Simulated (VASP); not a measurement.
The system is Hg2Ge, space group Fm-3m.

The structure is cubic, space group Fm-3m (No. 225). Conventional cell: a = 6.066 Å, b = 6.066 Å, c = 6.066 Å, α = 90.00°, β = 90.00°, γ = 90.00°. Nearest to Ge lie 8 Hg at 2.63 Å. Nearest to Hg lie 4 Ge at 2.63 Å. Farther neighbours are not listed.

```cif
data_structure
_symmetry_space_group_name_H-M 'P 1'
_symmetry_Int_Tables_number 1
_cell_length_a 4.2891
_cell_length_b 4.2891
_cell_length_c 4.2891
_cell_angle_alpha 60.000
_cell_angle_beta 60.000
_cell_angle_gamma 60.000
_cell_volume 55.79
loop_
_atom_site_label
_atom_site_type_symbol
_atom_site_fract_x
_atom_site_fract_y
_atom_site_fract_z
_atom_site_occupancy
Ge1 Ge 0.00000 0.00000 0.00000 1
Hg2 Hg 0.25000 0.25000 0.25000 1
Hg3 Hg 0.75000 0.75000 0.75000 1
```

Level of theory: LDA; plane waves and PAW (Ge_d, Hg); invented cell, in VASP 6.6.1. Settings: PAW datasets (Ge_d, Hg), PAW release LDA 64, 12×12×12 k-mesh, ENCUT 410 eV, ISMEAR 0, SIGMA 0.02 eV.

Predict the electronic bands.

An even count of 38 valence electrons could fill 19 bands, but bands overlap in energy here, so the system is a metal. Of the bands kept, 3 cross the Fermi level on this path.

The electronic bands at the labelled points (eV, zero at the Fermi level; # counts the bands kept):

```csv
point,#10,#11,#12,#13,#14,#15,#16,#17
Γ,-6.69,-0.67,1.70,1.70,1.70,1.86,1.86,1.86
0.52 of the way,-6.71,-2.81,-1.70,-1.70,-1.13,2.15,5.58,5.58
X,-6.73,-5.37,-3.40,-3.40,-1.67,1.59,7.90,9.65
0.52 of the way,-6.81,-5.30,-4.48,-3.94,0.38,2.55,6.05,7.10
W,-6.33,-5.07,-5.07,-4.46,3.21,3.21,4.18,5.00
0.48 of the way,-6.48,-5.48,-5.18,-3.48,1.36,3.96,4.69,5.90
K,-6.61,-5.82,-5.22,-2.35,-0.04,3.86,5.71,7.28
0.48 of the way,-7.32,-3.62,-3.41,0.34,0.86,2.94,4.15,4.35
Γ,-6.69,-0.67,1.70,1.70,1.70,1.86,1.86,1.86
0.48 of the way,-7.20,-3.64,-0.75,0.51,0.51,3.38,3.38,3.70
L,-7.78,-7.30,-1.06,0.08,0.08,3.61,3.61,4.57
0.48 of the way,-7.22,-6.96,-3.01,-0.98,0.64,3.29,5.10,6.38
U,-6.61,-5.82,-5.22,-2.35,-0.04,3.86,5.71,7.28
0.48 of the way,-6.50,-5.53,-5.19,-3.35,1.19,3.94,4.82,6.02
W,-6.33,-5.07,-5.07,-4.46,3.21,3.21,4.18,5.00
0.48 of the way,-6.91,-6.76,-3.50,-1.98,1.64,2.75,6.02,6.17
L,-7.78,-7.30,-1.06,0.08,0.08,3.61,3.61,4.57
0.52 of the way,-7.17,-6.88,-3.24,-1.12,0.58,3.46,5.31,6.19
K,-6.61,-5.82,-5.22,-2.35,-0.04,3.86,5.71,7.28
jump to U,-6.61,-5.82,-5.22,-2.35,-0.04,3.86,5.71,7.28
0.52 of the way,-6.93,-5.34,-4.46,-3.12,-0.82,2.08,7.10,8.56
X,-6.73,-5.37,-3.40,-3.40,-1.67,1.59,7.90,9.65
```

Of the projections kept (Ge, Hg), the largest for each band there; the rest of the weight can lie on other orbitals:

```csv
point,#10,#11,#12,#13,#14,#15,#16,#17
Γ,Hg 1.00,Ge 0.69,Ge 0.62,Ge 0.62,Ge 0.62,Hg 0.84,Hg 0.84,Hg 0.84
X,Hg 1.00,Hg 0.92,Hg 0.57,Hg 0.57,Hg 0.94,Hg 0.63,Ge 0.73,Ge 1.00
W,Hg 0.78,Hg 0.89,Hg 0.89,Hg 0.57,Hg 0.67,Hg 0.67,Hg 0.62,Ge 0.56
K,Hg 0.83,Hg 0.71,Hg 0.91,Hg 0.59,Hg 0.80,Hg 0.61,Ge 0.52,Ge 0.50
Γ,Hg 1.00,Ge 0.69,Ge 0.62,Ge 0.62,Ge 0.62,Hg 0.84,Hg 0.84,Hg 0.84
L,Hg 0.88,Hg 0.95,Hg 0.62,Hg 0.51,Hg 0.51,Hg 0.84,Hg 0.84,Hg 0.99
```

Measured cost of this study's runs, whether or not they are used above (VASP, Hg2Ge, 3 atoms, cutoff 410 eV), all on 4 MPI ranks of Intel Xeon Platinum 8259CL at 2.50GHz (Skylake/Cascade Lake), shared host:

| run | level | k-mesh | wall time |
| --- | --- | --- | --- |
| relaxation of atoms | LDA | 8×8×8 | 7 s |
| SCF and bands | LDA | 12×12×12 | 49 s |
| SCF and bands | LDA, spin-orbit | 8×8×8 | 2.1 min |
| SCF | PBE | 4×4×4 | 3.6 s |
| SCF and bands | HSE06 | 4×4×4 | 24 min |

[Lines on the potential files, build, host, timing and source positions are cut from VASP's logs without a mark.]

[Logs are printed without paths, hosts, clocks, repeated set-up lines and the standing remarks that a program may print on its own settings, such as how far it seeks lower states.]

[Hosts, paths, dates, database ids (printed as entryN), source tags and the programs' standing remarks are cut or masked in the printed files.]

[In band tables of VASP the shares of atoms and orbitals are scaled to a sum of 1 inside the atoms' spheres.]
